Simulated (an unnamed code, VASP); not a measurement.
# Cr3Co: VASP beside the unnamed code

```
Cr Co
1.0
     3.56542    0.00000    0.00000
     0.00000    3.56542    0.00000
     0.00000    0.00000    3.56542
Cr Co
3 1
Cartesian
  0.0000 1.7827 1.7827
  1.7827 0.0000 1.7827
  1.7827 1.7827 0.0000
  0.0000 0.0000 0.0000
```

Alike in both runs: functional PBE; k mesh 14 × 14 × 14; occupations gaussian, width 0.1 eV; no spin polarisation.

The unnamed code relaxed the structure, and its values are those at the end. VASP's run is a single point on that final structure, the one shown.

|  | VASP | unnamed code |
| --- | --- | --- |
| version | VASP 6.6.1 | unnamed code |
| potentials or method | VASP PAW PBE potentials, release 64 (Cr_pv, Co) | scalar-relativistic, plane waves, PAW |
| plane-wave cutoff (eV) | 520 | 420 |
| valence electrons in the cell | 45 | 59 |

VASP gave:

* gap on the k mesh at the Fermi level (eV): none
* pressure (GPa): -0.1

**Question.** Which values does the unnamed code return?

**Answer.** gap on the k mesh at the Fermi level (eV): none; pressure (GPa): 0.0.

A gap of «none» marks a metal or a gap that the smearing closes. With one functional, cell and mesh, what is left measures potentials, basis and numerics. The two sets of potentials don't hold the same shells in valence.

Caveats: the run has no spin polarisation. Spin polarisation is off, so any magnetic state and its effect on volume and gap are missing.

How long it took:

|  | VASP | unnamed code |
| --- | --- | --- |
| wall time | not given | 27 s |
| run on | 1 core | 1 thread |
| processor | AMD EPYC 9R45 (Zen 5) | Arm Neoverse V2 |
| launch command | `mpirun -np 1 vasp_std > vasp.out` | `dft run input.yaml --threads 1 --pin off --max-ram 2560MiB --backend cpu --events-out ev --progress --plain --runs-dir out` |

Each time is that of a single run on a host shared with other jobs, which can slow it. The unnamed code's time covers its whole relaxation, of 3 steps. The unnamed code was a development build.
